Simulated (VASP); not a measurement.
# ReF3 (Pm-3m) in VASP: notebook, part 2 of 2

VASP 6.6.1. Earlier steps stand in the parts before.

## (3) Single point, PBEsol, collinear spin, typed start

This run uses another cell than the first one, of 15.06 Å³/atom, 0.927 times its volume.

Contents of INCAR:

```
SYSTEM = ReF3
PREC     = Accurate       ! precision mode
ENCUT    = 520            ! plane-wave cutoff, eV
EDIFF    = 1E-6           ! SCF threshold, eV
ISMEAR   = 0              ! smearing method
SIGMA    = 0.05           ! smearing width, eV
LREAL    = .FALSE.        ! projectors in reciprocal space
LASPH    = .TRUE.         ! aspherical terms in the spheres
NELM     = 150            ! most SCF steps
ALGO     = Normal         ! electronic algorithm
ISIF     = 2              ! what is computed and relaxed
LWAVE    = .FALSE.        ! write WAVECAR
LCHARG   = .FALSE.        ! write CHGCAR
ISPIN    = 2              ! spin polarisation
MAGMOM   = 2 0 0 0        ! initial moments
LORBIT   = 11             ! projections on sites
LMAXMIX  = 4              ! l up to which the mixer works
GGA      = PS             ! functional
NBANDS   = 26             ! bands
```

Contents of KPOINTS:

```
regular mesh
0
G
  8 8 8
  0 0 0
```

Contents of POSCAR:

```
ReF3
1.0
    3.9200000000      0.0000000000      0.0000000000
    0.0000000000      3.9200000000      0.0000000000
    0.0000000000      0.0000000000      3.9200000000
Re F
1 3
Direct
    0.0000000000      0.0000000000      0.0000000000
    0.5000000000      0.0000000000      0.0000000000
    0.0000000000      0.0000000000      0.5000000000
    0.0000000000      0.5000000000      0.0000000000
```

Potentials or basis: VASP PAW PBE potentials, release 64 (Re, F).

Run with:

```bash
> cat potpaw_PBE.64/Re/POTCAR potpaw_PBE.64/F/POTCAR > POTCAR
> mpirun -np 1 vasp_std > vasp.out
```

OUTCAR:

```text
SYSTEM = ReF3
   PREC = Accurate
   ENCUT = 520
   EDIFF = 1E-6
   ISMEAR = 0
   LREAL = .FALSE.
   LASPH = .TRUE.
   NELM = 150
   ISIF = 2
   ISPIN = 2
   LORBIT = 11
   GGA = PS

 ion  position               nearest neighbor table
   1  0.000  0.000  0.000-   2 1.96   3 1.96   4 1.96   3 1.96   4 1.96   2 1.96
   2  0.500  0.000  0.000-   1 1.96   1 1.96
   3  0.000  0.000  0.500-   1 1.96   1 1.96
   4  0.000  0.500  0.000-   1 1.96   1 1.96

  LATTYP: Found a simple cubic cell.
 ALAT       =     3.9200000000

  Lattice vectors:

 A1 = (   3.9200000000,   0.0000000000,   0.0000000000)
 A2 = (   0.0000000000,   3.9200000000,   0.0000000000)
 A3 = (   0.0000000000,   0.0000000000,   3.9200000000)

Analysis of symmetry for initial positions (statically):
=====================================================================
[... 1617 lines left out ...]

 POSITION                                       TOTAL-FORCE (eV/Angst)
 -----------------------------------------------------------------------------------
      0.00000      0.00000      0.00000         0.000000      0.000000      0.000000
      1.96000      0.00000      0.00000         0.000000      0.000000      0.000000
      0.00000      0.00000      1.96000         0.000000      0.000000      0.000000
      0.00000      1.96000      0.00000         0.000000      0.000000      0.000000
 -----------------------------------------------------------------------------------
    total drift:                                0.000000      0.000000      0.000000

  FREE ENERGIE OF THE ION-ELECTRON SYSTEM (eV)
  ---------------------------------------------------
  free  energy   TOTEN  =       -24.3280320941 eV

  energy  without entropy=      -24.3216183667  energy(sigma->0) =      -24.32482523

 total charge

# of ion       s       p       d       tot
------------------------------------------
    1        0.406   0.574   4.936   5.916
    2        1.726   4.384   0.000   6.110
    3        1.726   4.384   0.000   6.110
    4        1.726   4.384   0.000   6.110
--------------------------------------------------
tot          5.584  13.727   4.936  24.247

 magnetization (x)

# of ion       s       p       d       tot
------------------------------------------
    1        0.005   0.004   0.913   0.922
    2       -0.000   0.051   0.000   0.051
    3       -0.000   0.051   0.000   0.051
    4       -0.000   0.051   0.000   0.051
--------------------------------------------------
tot          0.004   0.157   0.913   1.074
```

stdout:

```text
POSCAR found type information on POSCAR ReF
 POSCAR found :  2 types and       4 ions
 scaLAPACK will be used
 -----------------------------------------------------------------------------
|                                                                             |
|                                                                             |
|     You enforced a specific xc type in the INCAR file but a different       |
|     I HOPE YOU KNOW WHAT YOU ARE DOING!                                     |
|                                                                             |
 -----------------------------------------------------------------------------

 LDA part: xc-table for (Slater+PW92), standard interpolation
 POSCAR, INCAR and KPOINTS ok, starting setup
 FFT: planning ... GRIDC
 FFT: planning ... GRID_SOFT
 FFT: planning ... GRID
 WAVECAR not read
 entering main loop
```

It took 2.4 min on 1 thread of Intel Xeon Platinum 8488C (Sapphire Rapids), shared host; peak memory 0.24 GiB.

What came out:

```
Free energy                                           : -24.3280 eV
Pressure                                              : 11.5 GPa
Band gap on the k mesh                                : none (metal or under the smearing width)
Net moment                                            : 1.11 μB per cell
Site moments                                          : Re +0.92; F +0.05 μB
Valence electrons inside the program's atomic spheres : Re 5.92; F 6.11
```

Levels at points of the mesh, in eV from the Fermi level:
Spin up:
| k point | band 13 | band 14 | band 15 | band 16 | band 17 | band 18 |
| --- | --- | --- | --- | --- | --- | --- |
| (0.00, 0.00, 0.00) | -2.24 | -2.24 | -2.24 | 0.68 | 0.68 | 1.20 |
| (0.50, 0.00, 0.00) | -2.20 | -0.59 | -0.59 | 0.72 | 2.13 | 4.51 |
| (0.50, 0.50, 0.00) | -0.56 | -0.56 | 0.54 | 1.52 | 5.50 | 6.58 |
| (0.50, 0.50, 0.50) | 0.58 | 0.58 | 0.58 | 5.52 | 5.52 | 5.99 |
Spin down:
```
           k point  band 9  band 10  band 11  band 12  band 13  band 14  band 15  band 16  band 17  band 18
(0.00, 0.00, 0.00)   -7.21    -7.10    -7.10    -7.10    -1.52    -1.52    -1.52     1.11     1.11     1.37
(0.50, 0.00, 0.00)   -7.84    -7.24    -7.15    -7.15    -1.47     0.07     0.07     1.15     2.51     4.59
(0.50, 0.50, 0.00)   -8.02    -7.51    -7.51    -6.45     0.12     0.12     1.21     1.95     5.84     6.66
(0.50, 0.50, 0.50)   -9.35    -6.45    -6.45    -6.45     1.26     1.26     1.26     5.86     5.86     6.05
```

Caveat: the PAW data sets were made with another functional, which shifts forces and pressure a little. The run has no spin-orbit coupling, so splittings on Re are missing.
